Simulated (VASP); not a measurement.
# Band edges against the vacuum: CdSe(110), part 2 of 3

Aim: ionisation energy and electron affinity of CdSe(110), from a slab and a bulk run lined up through core potentials. The cell is generated by rule, not measured, and may not be a known phase.

VASP 6.6.1, plane waves and PAW; the level of theory is named at each step.

So far, gap on the k-mesh (eV): step 3 (band edges of the bulk) 0.476.

### 4. Surface relaxation

This step: PBEsol; plane waves and PAW (Cd, Se) (VASP 6.6.1).

System of this step: CdSe(110). The cell holds 18 atoms: 9 Cd and 9 Se. Cell: a = 4.302 Å, b = 6.084 Å, c = 33.208 Å, α = 90.0°, β = 90.0°, γ = 90.0°. It derives from CdSe. 9 layers, cut at this functional's lattice. Vacuum lies along c.

All atoms relax at the fixed cell.

File INCAR:

```
SYSTEM = CdSe
PREC = Normal
ENCUT = 320
EDIFF = 1E-05
NELM = 120
ISMEAR = 0
SIGMA = 0.03
LREAL = Auto
ALGO = Fast
GGA = PS
NBANDS = 100
LORBIT = 11
LWAVE = .FALSE.
LCHARG = .FALSE.
KPAR = 2
NCORE = 2
LASPH = .TRUE.
IBRION = 2
NSW = 60
ISIF = 2
EDIFFG = -0.03
POTIM = 0.4
MAXMIX = 40
IDIPOL = 3
LDIPOL = .TRUE.
DIPOL = 0.5 0.5 0.5
```

File POSCAR:

```
CdSe
1.0
    4.3020670905      0.0000000000      0.0000000000
    0.0000000000      6.0840416256      0.0000000000
    0.0000000000      0.0000000000     33.2082683619
Cd Se
9 9
Direct
    0.0000000000      0.0000000000      0.2409038600
    0.5000000000      0.5000000000      0.3056778900
    0.0000000000      0.0000000000      0.3704519300
    0.5000000000      0.5000000000      0.4352259600
    0.0000000000      0.0000000000      0.5000000000
    0.5000000000      0.5000000000      0.5647740400
    0.0000000000      0.0000000000      0.6295480700
    0.5000000000      0.5000000000      0.6943221100
    0.0000000000      0.0000000000      0.7590961400
    0.0000000000      0.7500000000      0.3056778900
    0.5000000000      0.2500000000      0.2409038600
    0.0000000000      0.7500000000      0.4352259600
    0.5000000000      0.2500000000      0.3704519300
    0.0000000000      0.7500000000      0.5647740400
    0.5000000000      0.2500000000      0.5000000000
    0.0000000000      0.7500000000      0.6943221100
    0.5000000000      0.2500000000      0.6295480700
    0.5000000000      0.2500000000      0.7590961400
```

File KPOINTS:

```
Automatic mesh
0
Gamma
6 4 1
0 0 0
```

Potentials, in the order of the species: Cd and Se (PBE family, release 64).

The run is started by

```
$ mpirun -np 4 vasp_std
```

Log:

```text
[banner, memory and clock lines left out]
running    4 mpi-ranks, on    1 nodes
 distrk:  each k-point on    2 cores,    2 groups
 distr:  one band on    2 cores,    1 groups

 POSCAR found type information on POSCAR CdSe
 POSCAR found :  2 types and      18 ions
 [... a notice as in an earlier step ...]

 LDA part: xc-table for (Slater+PW92), standard interpolation
 POSCAR, INCAR and KPOINTS ok, starting setup
 FFT: planning ... GRIDC
 FFT: planning ... GRID_SOFT
 FFT: planning ... GRID
 WAVECAR not read
 entering main loop
       N       E                     dE             d eps       ncg     rms          rms(c)
DAV:   1     0.929216691842E+03    0.92922E+03   -0.54948E+04  2544   0.925E+02
DAV:   2     0.188353063500E+02   -0.91038E+03   -0.88344E+03  2812   0.272E+02
DAV:   3    -0.555960981212E+02   -0.74431E+02   -0.73634E+02  2700   0.720E+01
DAV:   4    -0.576874292535E+02   -0.20913E+01   -0.20806E+01  2736   0.112E+01
DAV:   5    -0.577389921648E+02   -0.51563E-01   -0.51520E-01  2760   0.158E+00    0.179E+01
RMM:   6    -0.538950188551E+02    0.38440E+01   -0.80050E+00  2400   0.755E+00    0.149E+01
RMM:   7    -0.536673992579E+02    0.22762E+00   -0.41080E+00  2400   0.376E+00    0.347E+00
RMM:   8    -0.535936253676E+02    0.73774E-01   -0.27285E-01  2400   0.127E+00    0.130E+00
RMM:   9    -0.535933732013E+02    0.25217E-03   -0.86301E-02  2400   0.616E-01    0.617E-01
RMM:  10    -0.535939142908E+02   -0.54109E-03   -0.88321E-03  2416   0.317E-01    0.151E-01
RMM:  11    -0.535959853130E+02   -0.20710E-02   -0.26086E-03  2408   0.124E-01    0.103E-01
RMM:  12    -0.535961385732E+02   -0.15326E-03   -0.66738E-04  2413   0.540E-02    0.357E-02
RMM:  13    -0.535965148835E+02   -0.37631E-03   -0.17387E-04  2042   0.266E-02    0.239E-02
RMM:  14    -0.535966708016E+02   -0.15592E-03   -0.12453E-04  1845   0.237E-02    0.145E-02
RMM:  15    -0.535967177704E+02   -0.46969E-04   -0.20845E-05  1576   0.850E-03    0.399E-03
RMM:  16    -0.535967788096E+02   -0.61039E-04   -0.12376E-05  1504   0.622E-03    0.413E-03
RMM:  17    -0.535968049664E+02   -0.26157E-04   -0.47528E-06  1421   0.469E-03    0.389E-03
RMM:  18    -0.535968140204E+02   -0.90539E-05   -0.16175E-06   811   0.266E-03
   1 F= -.53596814E+02 E0= -.53596814E+02  d E =-.535968E+02
 curvature:   0.00 expect dE= 0.000E+00 dE for cont linesearch  0.000E+00
 trial: gam= 0.00000 g(F)=  0.174E+00 g(S)=  0.000E+00 ort = 0.000E+00 (trialstep = 0.100E+01)
 search vector abs. value=  0.174E+00
 bond charge predicted
       N       E                     dE             d eps       ncg     rms          rms(c)
DAV:   1    -0.537196568706E+02   -0.12285E+00   -0.45375E+01  2552   0.175E+01    0.966E-01
RMM:   2    -0.537492945438E+02   -0.29638E-01   -0.34074E-01  2400   0.174E+00    0.435E-01
RMM:   3    -0.537453534548E+02    0.39411E-02   -0.48615E-02  2403   0.656E-01    0.306E-01
RMM:   4    -0.537501653915E+02   -0.48119E-02   -0.15046E-02  2400   0.307E-01    0.206E-01
RMM:   5    -0.537514759111E+02   -0.13105E-02   -0.27451E-03  2397   0.133E-01    0.694E-02
RMM:   6    -0.537517203794E+02   -0.24447E-03   -0.76514E-04  2390   0.645E-02    0.493E-02
RMM:   7    -0.537520307438E+02   -0.31036E-03   -0.20150E-04  2372   0.423E-02    0.221E-02
RMM:   8    -0.537521146545E+02   -0.83911E-04   -0.45580E-05  1675   0.147E-02    0.127E-02
RMM:   9    -0.537523567283E+02   -0.24207E-03   -0.28136E-05  1587   0.102E-02    0.479E-03
RMM:  10    -0.537524192875E+02   -0.62559E-04   -0.90153E-06  1428   0.553E-03    0.445E-03
RMM:  11    -0.537525035796E+02   -0.84292E-04   -0.10580E-05  1282   0.443E-03    0.170E-03
RMM:  12    -0.537525285484E+02   -0.24969E-04   -0.14676E-06   699   0.247E-03    0.120E-03
RMM:  13    -0.537525348785E+02   -0.63301E-05   -0.74444E-07   754   0.236E-03
   2 F= -.53752535E+02 E0= -.53752535E+02  d E =-.155721E+00
[... from here on, the cycles between the ionic steps are left out ...]
   3 F= -.54022712E+02 E0= -.54022712E+02  d E =-.425898E+00
   4 F= -.54059667E+02 E0= -.54059667E+02  d E =-.462853E+00
   5 F= -.54216432E+02 E0= -.54216432E+02  d E =-.156765E+00
   6 F= -.54425242E+02 E0= -.54425242E+02  d E =-.365575E+00
   7 F= -.54428002E+02 E0= -.54428002E+02  d E =-.368335E+00
   8 F= -.54447729E+02 E0= -.54447729E+02  d E =-.197269E-01
   9 F= -.54447944E+02 E0= -.54447944E+02  d E =-.199421E-01
  10 F= -.54457073E+02 E0= -.54457073E+02  d E =-.912884E-02
  11 F= -.54459288E+02 E0= -.54459288E+02  d E =-.113444E-01
  12 F= -.54459688E+02 E0= -.54459688E+02  d E =-.117440E-01
  13 F= -.54466559E+02 E0= -.54466559E+02  d E =-.687107E-02
  14 F= -.54468209E+02 E0= -.54468209E+02  d E =-.852149E-02
  15 F= -.54471121E+02 E0= -.54471121E+02  d E =-.291159E-02
  16 F= -.54471466E+02 E0= -.54471466E+02  d E =-.325692E-02
  17 F= -.54473511E+02 E0= -.54473511E+02  d E =-.204512E-02
  18 F= -.54474197E+02 E0= -.54474197E+02  d E =-.273094E-02
  19 F= -.54474052E+02 E0= -.54474052E+02  d E =-.258564E-02
  20 F= -.54474344E+02 E0= -.54474344E+02  d E =-.287802E-02
  21 F= -.54474297E+02 E0= -.54474297E+02  d E =-.283103E-02
  22 F= -.54474352E+02 E0= -.54474352E+02  d E =-.288535E-02
  23 F= -.54475382E+02 E0= -.54475382E+02  d E =-.102999E-02
  24 F= -.54475598E+02 E0= -.54475598E+02  d E =-.124685E-02
  25 F= -.54475700E+02 E0= -.54475700E+02  d E =-.134855E-02
  26 F= -.54475758E+02 E0= -.54475758E+02  d E =-.140637E-02
  27 F= -.54475719E+02 E0= -.54475719E+02  d E =-.136778E-02
  28 F= -.54475745E+02 E0= -.54475745E+02  d E =-.139361E-02
  29 F= -.54475732E+02 E0= -.54475732E+02  d E =-.138076E-02
  30 F= -.54475739E+02 E0= -.54475739E+02  d E =-.138723E-02
 curvature:  -0.61 expect dE=-0.196E-03 dE for cont linesearch -0.692E-09
 trial: gam= 0.12308 g(F)=  0.321E-03 g(S)=  0.000E+00 ort =-0.206E-05 (trialstep = 0.207E+01)
 search vector abs. value=  0.377E-03
 bond charge predicted
       N       E                     dE             d eps       ncg     rms          rms(c)
DAV:   1    -0.544759602448E+02   -0.22388E-03   -0.31681E-01  2424   0.168E+00    0.106E-01
RMM:   2    -0.544755763276E+02    0.38392E-03   -0.28937E-03  2400   0.166E-01    0.143E-01
RMM:   3    -0.544759291360E+02   -0.35281E-03   -0.33756E-04  2402   0.606E-02    0.106E-01
RMM:   4    -0.544762234849E+02   -0.29435E-03   -0.12572E-04  2295   0.311E-02    0.605E-02
RMM:   5    -0.544762402634E+02   -0.16778E-04   -0.62735E-05  1943   0.209E-02    0.631E-02
RMM:   6    -0.544762562777E+02   -0.16014E-04   -0.24865E-05  1579   0.136E-02    0.811E-02
RMM:   7    -0.544762763079E+02   -0.20030E-04   -0.55237E-06  1431   0.669E-03    0.842E-02
RMM:   8    -0.544762818649E+02   -0.55571E-05   -0.21481E-06  1231   0.342E-03
  31 F= -.54476282E+02 E0= -.54476282E+02  d E =-.543075E-03
 trial-energy change:   -0.000543  1 .order   -0.000491   -0.000662   -0.000319
 step:   2.9066(harm=  3.9892)  dis= 0.00357  next Energy=   -54.476350 (dE=-0.611E-03)
 reached required accuracy - stopping structural energy minimisation
```

The job ended after 31 min (4 MPI ranks of Intel Xeon Platinum 8488C (Sapphire Rapids), shared host; peak memory 1.3 GiB).

Parts of OUTCAR (step 4):

```text
  LATTYP: Found a simple orthorhombic cell.
 ALAT       =     4.3020670905
 B/A-ratio  =     1.4142135624
 C/A-ratio  =     7.7191423712

 Subroutine GETGRP returns: Found  4 space group operations
 (whereof  4 operations were pure point group operations)

The static configuration has the point symmetry C_2v.

 Found     12 irreducible k-points:

   k-points           NKPTS =     12   k-points in BZ     NKDIM =     12   number of bands    NBANDS=    100

   dimension x,y,z NGX =    20 NGY =   28 NGZ =  150
   dimension x,y,z NGXF=    40 NGYF=   56 NGZF=  300

   ENCUT  =  320.0 eV  23.52 Ry    4.85 a.u.   6.27  8.87 48.44*2*pi/ulx,y,z

   NELECT =     162.0000    total number of electrons

 dipolmoment           0.000000      0.000000      0.000000 electrons x Angstroem

 E-fermi :  -1.7562

 k-point     1 :       0.0000    0.0000    0.0000
  band No.  band energies     occupation
    ...
     77      -2.0801      2.00000
     78      -2.0609      2.00000
     79      -1.9973      2.00000
     80      -1.9346      2.00000
     81      -1.8833      2.00000
     82      -0.9861      0.00000
     83      -0.3060      0.00000
     84       0.3537      0.00000
     85       0.9631      0.00000
     86       1.1586      0.00000
    ...

 k-point     2 :       0.1667    0.0000    0.0000
  band No.  band energies     occupation
    ...
     77      -2.6305      2.00000
     78      -2.4589      2.00000
     79      -2.4231      2.00000
     80      -2.2496      2.00000
     81      -2.1386      2.00000
     82      -0.0471      0.00000
     83       0.3955      0.00000
     84       0.9293      0.00000
     85       1.4394      0.00000
     86       1.4504      0.00000
    ...

  Total       -1.2281691     -0.8074921     -0.7140517      0.0000000      0.0000000      0.0000000
  in kB       -2.2638787     -1.4884466     -1.3162085      0.0000000      0.0000000      0.0000000
  external PRESSURE =      -1.6895113 kB  Pullay stress =       0.0000000 kB

  energy-cutoff  :      320.00
  volume of cell :      869.19
      direct lattice vectors                 reciprocal lattice vectors
     4.302067090  0.000000000  0.000000000     0.232446398  0.000000000  0.000000000
     0.000000000  6.084041626  0.000000000     0.000000000  0.164364424  0.000000000
     0.000000000  0.000000000 33.208268362     0.000000000  0.000000000  0.030112982

 POSITION                                       TOTAL-FORCE (eV/Angst)
 -----------------------------------------------------------------------------------
      0.00000      0.35213      8.49125         0.000000      0.010767      0.008348
      2.15103      2.94267      9.97764         0.000000      0.011397      0.005837
      0.00000      6.03530     12.33129         0.000000     -0.000961     -0.001913
      2.15103      2.98324     14.40375         0.000000     -0.000517      0.018333
      0.00000      6.06040     16.60413         0.000000     -0.015373     -0.000000
      2.15103      2.98324     18.80452         0.000000     -0.000517     -0.018333
      4.30207      6.03530     20.87698         0.000000     -0.000961      0.001913
      2.15103      2.94267     23.23063         0.000000      0.011397     -0.005837
      0.00000      0.35213     24.71702        -0.000000      0.010767     -0.008348
      4.30207      4.47538     10.17922         0.000000      0.008933     -0.006466
      2.15103      1.56717      7.75373         0.000000     -0.006309      0.002520
      0.00000      4.51376     14.46522         0.000000     -0.010814     -0.005292
      2.15103      1.48791     12.22808        -0.000000     -0.000757      0.009259
      4.30207      4.51376     18.74305        -0.000000     -0.010814      0.005292
      2.15103      1.50187     16.60413         0.000000     -0.008108     -0.000000
      4.30207      4.47538     23.02905         0.000000      0.008933      0.006466
      2.15103      1.48791     20.98019         0.000000     -0.000757     -0.009259
      2.15103      1.56717     25.45454         0.000000     -0.006309     -0.002520
 -----------------------------------------------------------------------------------
    total drift:                               -0.000000      0.011001      0.000023

  FREE ENERGIE OF THE ION-ELECTRON SYSTEM (eV)
  ---------------------------------------------------
  free  energy   TOTEN  =       -54.4762818649 eV

  energy  without entropy=      -54.4762818649  energy(sigma->0) =      -54.47628186

 vacuum level on the upper side and lower side of the slab         3.621         3.621

 total charge
# of ion       s       p       d       tot
------------------------------------------
    1        0.489   0.288   9.516  10.292
    2        0.450   0.315   9.523  10.288
    3        0.449   0.315   9.524  10.289
    4        0.448   0.312   9.525  10.285
    5        0.449   0.316   9.525  10.290
    6        0.448   0.312   9.525  10.285
    7        0.449   0.315   9.524  10.289
    8        0.450   0.315   9.523  10.288
    9        0.489   0.288   9.516  10.292
   10        1.447   2.371   0.023   3.841
   11        1.463   2.325   0.022   3.810
   12        1.446   2.373   0.023   3.842
   13        1.447   2.364   0.022   3.833
   14        1.446   2.373   0.023   3.842
   15        1.447   2.368   0.022   3.837
   16        1.447   2.371   0.023   3.841
   17        1.447   2.364   0.022   3.833
   18        1.463   2.325   0.022   3.810
--------------------------------------------------
tot         17.176  24.010  85.900 127.086

[... 1 part as in an earlier step ...]

[... 7 further parts left out ...]
```

The run keeps the 4 symmetry operations of its start, so it cannot find a distortion of lower symmetry.

Step by step (22 of 31):

| step | energy less that of the first step (eV) | largest force (eV/Å) |
| --- | --- | --- |
| 1 | 0.0000 | 1.1766 |
| 2 | -0.1557 | 0.9934 |
| 4 | -0.4629 | 0.6489 |
| 5 | -0.6196 | 0.4902 |
| 7 | -0.8312 | 0.2712 |
| 8 | -0.8509 | 0.1168 |
| 10 | -0.8603 | 0.0881 |
| 11 | -0.8625 | 0.1527 |
| 12 | -0.8629 | 0.1272 |
| 14 | -0.8714 | 0.0647 |
| 15 | -0.8743 | 0.0420 |
| 17 | -0.8767 | 0.0341 |
| 18 | -0.8774 | 0.0429 |
| 20 | -0.8775 | 0.0556 |
| 21 | -0.8775 | 0.0692 |
| 22 | -0.8775 | 0.0611 |
| 24 | -0.8788 | 0.0339 |
| 25 | -0.8789 | 0.0338 |
| 27 | -0.8789 | 0.0342 |
| 28 | -0.8789 | 0.0437 |
| 30 | -0.8789 | 0.0373 |
| 31 | -0.8795 | 0.0183 |

The atoms that moved most (Å):

| atom | dx | dy | dz | length |
| --- | --- | --- | --- | --- |
| Cd9 | 0.000 | 0.352 | -0.491 | 0.604 |
| Cd1 | 0.000 | 0.352 | 0.491 | 0.604 |
| Se11 | 0.000 | 0.046 | -0.246 | 0.251 |
| Se18 | 0.000 | 0.046 | 0.246 | 0.251 |
| Cd2 | 0.000 | -0.099 | -0.173 | 0.200 |
| Cd8 | 0.000 | -0.099 | 0.173 | 0.200 |
| Se10 | 0.000 | -0.088 | 0.028 | 0.092 |
| Se16 | 0.000 | -0.088 | -0.028 | 0.092 |

The relaxed structure:

```
Cd Se
1.0
     4.30207    0.00000    0.00000
     0.00000    6.08404    0.00000
     0.00000    0.00000   33.20827
Cd Se
9 9
Cartesian
  0.0000 0.3521 8.4912
  2.1510 2.9427 9.9776
  0.0000 -0.0487 12.3313
  2.1510 2.9832 14.4037
  0.0000 -0.0236 16.6041
  2.1510 2.9832 18.8045
  0.0000 -0.0487 20.8770
  2.1510 2.9427 23.2306
  0.0000 0.3521 24.7170
  0.0000 4.4754 10.1792
  2.1510 1.5672 7.7537
  0.0000 4.5138 14.4652
  2.1510 1.4879 12.2281
  0.0000 4.5138 18.7430
  2.1510 1.5019 16.6041
  0.0000 4.4754 23.0291
  2.1510 1.4879 20.9802
  2.1510 1.5672 25.4545
```

Numbers from this step:

| Quantity | Value |
| --- | --- |
| electronic cycles | 229 |
| electrons | 162 |
| free energy (TOTEN) | -54.4763 eV |
| Fermi energy | -1.756 eV |
| dipole moment | 0, 0, 0 e·Å |
| gap on the k-mesh | 0.8972 eV |
| least direct gap on the k-mesh | 0.8972 eV |

The run ended after 31 ionic steps, 0.879 eV below its first step, once the forces on the free atoms met EDIFFG = -0.03.

[end of part 2 of 3]

[Lines on the potential files, build, host, timing and source positions are cut from VASP's logs without a mark.]

[Logs are printed without paths, hosts, clocks, repeated set-up lines and the standing remarks that a program may print on its own settings, such as how far it seeks lower states.]

[Hosts, paths, dates, database ids (printed as entryN), source tags and the programs' standing remarks are cut or masked in the printed files.]

[Runs that stopped without an error message from VASP are left out.]

[In band tables of VASP the shares of atoms and orbitals are scaled to a sum of 1 inside the atoms' spheres.]
